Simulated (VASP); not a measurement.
Computed with PBEsol GGA, VASP's PBE PAW potentials (set 64) (plane waves; VASP).

VASP input:

**INCAR**
```
# general
SYSTEM  = CdI2
PREC    = Accurate
ENCUT   = 500   # plane-wave cut-off (eV)
LREAL   = F   # projection in real space or not
LASPH   = T   # aspherical one-centre terms

# electronic loop
EDIFF   = 1E-6   # SCF stop (eV)
NELM    = 100   # most electronic steps
ALGO    = Normal   # blocked Davidson
LMAXMIX = 4   # l cut-off of mixed one-centre charges

# smearing
ISMEAR  = 0   # Gaussian
SIGMA   = 0.05   # width (eV)

# functional
GGA     = PS   # PBEsol

# ions
IBRION  = 2   # conjugate gradients
NSW     = 40
ISIF    = 3   # ions, shape and volume
EDIFFG  = -0.02
PSTRESS = 50   # kbar

# output
LWAVE   = F
LCHARG  = F
```

POSCAR:
```
CdI2
1
    2.1147004165    -3.6627688499     0.0000000000
    2.1147004165     3.6627688499     0.0000000000
    0.0000000000     0.0000000000     6.9159264484
Cd I
1 2
Direct
  0.0000000000   0.0000000000   0.0000000000
  0.3333330000   0.6666670000   0.2466475607
  0.6666670000   0.3333330000   0.7533524393
```

File KPOINTS:
```
Regular mesh
0
Gamma
  6 6 4
```

POTCAR, in this order: Cd I (PBE.64 set). Program: vasp_std.

Output

OSZICAR:
```
...
       N       E                     dE             d eps       ncg     rms          rms(c)
DAV:   1    -0.117206148671E+02   -0.53452E+01   -0.11803E+02   879   0.106E+02    0.172E+01
DAV:   2    -0.656446633290E+01    0.51561E+01   -0.16591E+01   867   0.680E+01    0.461E+00
DAV:   3    -0.609170246002E+01    0.47276E+00   -0.23394E+00   891   0.115E+01    0.338E+00
DAV:   4    -0.601674448068E+01    0.74958E-01   -0.12701E-01   890   0.273E+00    0.172E+00
DAV:   5    -0.599763807201E+01    0.19106E-01   -0.49859E-02   905   0.118E+00    0.935E-01
DAV:   6    -0.599746788212E+01    0.17019E-03   -0.37476E-03  1126   0.502E-01    0.556E-01
DAV:   7    -0.599759477378E+01   -0.12689E-03   -0.78430E-04   917   0.223E-01    0.112E-01
DAV:   8    -0.599759895210E+01   -0.41783E-05   -0.53307E-05   957   0.765E-02    0.356E-02
DAV:   9    -0.599760076402E+01   -0.18119E-05   -0.59931E-06   891   0.205E-02    0.134E-02
DAV:  10    -0.599760206915E+01   -0.13051E-05   -0.16604E-06   737   0.922E-03    0.233E-03
DAV:  11    -0.599760227615E+01   -0.20700E-06   -0.75892E-08   446   0.232E-03
   2 F= -.31650389E+01 E0= -.31650389E+01  d E =-.133138E+00
       N       E                     dE             d eps       ncg     rms          rms(c)
DAV:   1    -0.682278294200E+01   -0.82518E+00   -0.13660E+01   876   0.411E+01    0.600E+00
DAV:   2    -0.631466309453E+01    0.50812E+00   -0.12179E+00   833   0.151E+01    0.245E+00
DAV:   3    -0.624118805318E+01    0.73475E-01   -0.14735E-01   958   0.354E+00    0.207E+00
DAV:   4    -0.622184332065E+01    0.19345E-01   -0.31061E-02   832   0.976E-01    0.593E-01
DAV:   5    -0.622046072169E+01    0.13826E-02   -0.56591E-03   899   0.810E-01    0.313E-01
DAV:   6    -0.622052865831E+01   -0.67937E-04   -0.83435E-04   903   0.244E-01    0.645E-02
DAV:   7    -0.622050254518E+01    0.26113E-04   -0.16700E-04   879   0.143E-01    0.320E-02
DAV:   8    -0.622050424705E+01   -0.17019E-05   -0.13583E-05   900   0.399E-02    0.951E-03
DAV:   9    -0.622050458208E+01   -0.33504E-06   -0.11780E-06   683   0.728E-03
   3 F= -.32226520E+01 E0= -.32226520E+01  d E =-.190751E+00
       N       E                     dE             d eps       ncg     rms          rms(c)
DAV:   1    -0.625950417692E+01   -0.39000E-01   -0.29195E+00   816   0.133E+01    0.167E+00
DAV:   2    -0.622728647477E+01    0.32218E-01   -0.17528E-01   899   0.482E+00    0.447E-01
DAV:   3    -0.622216686513E+01    0.51196E-02   -0.14182E-02   983   0.102E+00    0.363E-01
DAV:   4    -0.622119230907E+01    0.97456E-03   -0.22859E-03   899   0.288E-01    0.116E-01
DAV:   5    -0.622114701345E+01    0.45296E-04   -0.19750E-04  1007   0.155E-01    0.102E-01
DAV:   6    -0.622115057550E+01   -0.35620E-05   -0.67009E-05   915   0.760E-02    0.158E-02
DAV:   7    -0.622114864695E+01    0.19285E-05   -0.13715E-05   898   0.471E-02    0.109E-02
DAV:   8    -0.622114853620E+01    0.11075E-06   -0.90016E-07   524   0.676E-03
   4 F= -.32687831E+01 E0= -.32687831E+01  d E =-.461311E-01
       N       E                     dE             d eps       ncg     rms          rms(c)
DAV:   1    -0.652644841152E+01   -0.30530E+00   -0.26648E+01   816   0.400E+01    0.495E+00
DAV:   2    -0.622130046333E+01    0.30515E+00   -0.16745E+00   934   0.152E+01    0.131E+00
DAV:   3    -0.617718789151E+01    0.44113E-01   -0.13648E-01   976   0.311E+00    0.104E+00
DAV:   4    -0.616969084214E+01    0.74970E-02   -0.19172E-02   858   0.921E-01    0.387E-01
DAV:   5    -0.616931308290E+01    0.37776E-03   -0.16732E-03  1090   0.417E-01    0.329E-01
DAV:   6    -0.616932112666E+01   -0.80438E-05   -0.70905E-04   859   0.261E-01    0.393E-02
DAV:   7    -0.616930760324E+01    0.13523E-04   -0.10283E-04   857   0.128E-01    0.262E-02
DAV:   8    -0.616930738912E+01    0.21413E-06   -0.82642E-06   975   0.168E-02
   5 F= -.33506788E+01 E0= -.33506788E+01  d E =-.128027E+00
       N       E                     dE             d eps       ncg     rms          rms(c)
DAV:   1    -0.617343027440E+01   -0.41227E-02   -0.35209E+00   817   0.148E+01    0.186E+00
DAV:   2    -0.613345365187E+01    0.39977E-01   -0.21492E-01   932   0.539E+00    0.495E-01
DAV:   3    -0.612713014320E+01    0.63235E-02   -0.17224E-02   942   0.114E+00    0.404E-01
DAV:   4    -0.612597345561E+01    0.11567E-02   -0.27472E-03   868   0.323E-01    0.141E-01
DAV:   5    -0.612592005177E+01    0.53404E-04   -0.25143E-04  1023   0.178E-01    0.122E-01
DAV:   6    -0.612592796243E+01   -0.79107E-05   -0.10490E-04   863   0.957E-02    0.245E-02
DAV:   7    -0.612592220321E+01    0.57592E-05   -0.28868E-05   837   0.693E-02    0.140E-02
DAV:   8    -0.612592207486E+01    0.12835E-06   -0.14328E-06   592   0.905E-03
   6 F= -.33552131E+01 E0= -.33552131E+01  d E =-.132561E+00
       N       E                     dE             d eps       ncg     rms          rms(c)
DAV:   1    -0.613902150920E+01   -0.13099E-01   -0.16748E-01   817   0.327E+00    0.424E-01
DAV:   2    -0.613716593159E+01    0.18556E-02   -0.10208E-02   932   0.116E+00    0.115E-01
DAV:   3    -0.613685257782E+01    0.31335E-03   -0.78986E-04   941   0.247E-01    0.935E-02
DAV:   4    -0.613678348491E+01    0.69093E-04   -0.13512E-04   869   0.661E-02    0.324E-02
DAV:   5    -0.613677903124E+01    0.44537E-05   -0.13797E-05  1031   0.401E-02    0.271E-02
DAV:   6    -0.613677844298E+01    0.58827E-06   -0.40232E-06   787   0.177E-02
   7 F= -.33555959E+01 E0= -.33555959E+01  d E =-.132944E+00
       N       E                     dE             d eps       ncg     rms          rms(c)
DAV:   1    -0.629942759260E+01   -0.16265E+00   -0.35538E+00   821   0.172E+01    0.228E+00
DAV:   2    -0.621776793151E+01    0.81660E-01   -0.21733E-01   872   0.581E+00    0.101E+00
DAV:   3    -0.620269857822E+01    0.15069E-01   -0.24503E-02   919   0.133E+00    0.736E-01
DAV:   4    -0.619866468436E+01    0.40339E-02   -0.60776E-03   844   0.537E-01    0.243E-01
DAV:   5    -0.619847538077E+01    0.18930E-03   -0.68543E-04   931   0.261E-01    0.126E-01
DAV:   6    -0.619848253881E+01   -0.71580E-05   -0.14165E-04   886   0.133E-01    0.260E-02
DAV:   7    -0.619847901083E+01    0.35280E-05   -0.16335E-05   835   0.327E-02    0.111E-02
DAV:   8    -0.619847952756E+01   -0.51673E-06   -0.87976E-07   523   0.575E-03
   8 F= -.33598961E+01 E0= -.33598961E+01  d E =-.430016E-02
       N       E                     dE             d eps       ncg     rms          rms(c)
DAV:   1    -0.619143464814E+01    0.70444E-02   -0.34829E-01   831   0.530E+00    0.690E-01
DAV:   2    -0.618333249519E+01    0.81022E-02   -0.21618E-02   871   0.184E+00    0.299E-01
DAV:   3    -0.618184364939E+01    0.14888E-02   -0.26541E-03   904   0.429E-01    0.210E-01
DAV:   4    -0.618151166477E+01    0.33198E-03   -0.53647E-04   862   0.159E-01    0.698E-02
DAV:   5    -0.618149921585E+01    0.12449E-04   -0.71888E-05   925   0.936E-02    0.349E-02
DAV:   6    -0.618149968609E+01   -0.47023E-06   -0.18520E-05   871   0.517E-02    0.913E-03
DAV:   7    -0.618149895198E+01    0.73411E-06   -0.15809E-06   453   0.103E-02
   9 F= -.33609961E+01 E0= -.33609961E+01  d E =-.540019E-02
       N       E                     dE             d eps       ncg     rms          rms(c)
DAV:   1    -0.621095258229E+01   -0.29453E-01   -0.25905E+00   836   0.122E+01    0.128E+00
DAV:   2    -0.618026359275E+01    0.30689E-01   -0.59805E-02   884   0.281E+00    0.661E-01
DAV:   3    -0.616979415600E+01    0.10469E-01   -0.11434E-02   953   0.937E-01    0.363E-01
DAV:   4    -0.616788764169E+01    0.19065E-02   -0.35377E-03   907   0.530E-01    0.788E-02
DAV:   5    -0.616789384313E+01   -0.62014E-05   -0.23847E-04   923   0.160E-01    0.507E-02
DAV:   6    -0.616789700502E+01   -0.31619E-05   -0.12994E-05   968   0.284E-02    0.163E-02
DAV:   7    -0.616789712846E+01   -0.12344E-06   -0.12931E-06   497   0.120E-02
  10 F= -.33658679E+01 E0= -.33658679E+01  d E =-.487177E-02
```

**OUTCAR**
```
------------------------ aborting loop because EDIFF is reached ----------------------------------------
  FORCE on cell =-STRESS in cart. coord.  units (eV):
  Direction    XX          YY          ZZ          XY          YZ          ZX
  --------------------------------------------------------------------------------------
  Total        2.8133060      2.8133068      2.7852557      0.0000000      0.0000000      0.0000000
  in kB       50.2012241     50.2012399     49.7006892      0.0000000      0.0000000      0.0000000
  external PRESSURE =       0.0343844 kB  Pullay stress =      50.0000000 kB
  volume of cell :       89.79
      direct lattice vectors                 reciprocal lattice vectors
     2.024331316 -3.506245242  0.000000000     0.246995142 -0.142602689  0.000000000
     2.024331316  3.506245242 -0.000000000     0.246995142  0.142602689  0.000000000
    -0.000000000 -0.000000000  6.324983002     0.000000000  0.000000000  0.158103192
  FREE ENERGIE OF THE ION-ELECTRON SYSTEM (eV)
  ---------------------------------------------------
  free  energy   TOTEN  =        -6.1678971285 eV

  energy  without entropy=       -6.1678971285  energy(sigma->0) =       -6.16789713
  enthalpy is  TOTEN    =        -3.3658678870 eV   P V=        2.8020292415

 reached required accuracy - stopping structural energy minimisation
```
(Selected blocks of OUTCAR.)

**CONTCAR**
```
CdI2
   1.00000000000000
     2.0243313163723746   -3.5062452415678904    0.0000000000000000
     2.0243313163723746    3.5062452415678904   -0.0000000000000000
    -0.0000000000000000   -0.0000000000000000    6.3249830017317095
  Cd              I
     1     2
Direct
     0.0000000000000000    0.0000000000000000    0.0000000000000000
     0.3333330000000032    0.6666669999999968    0.2724158575168570
     0.6666669999999968    0.3333330000000032    0.7275841424831430
```

Energy and stress use the plane-wave basis of the starting cell. Without a dispersion term in the relaxation, distances and binding between the weakly bound layers, chains or molecules are unreliable, and so is what depends on them.

The compound is CdI2 in the 1T layered structure. This run relaxes it under an external pressure of 5 GPa. Symmetry was kept, so distortions that lower it aren't found.
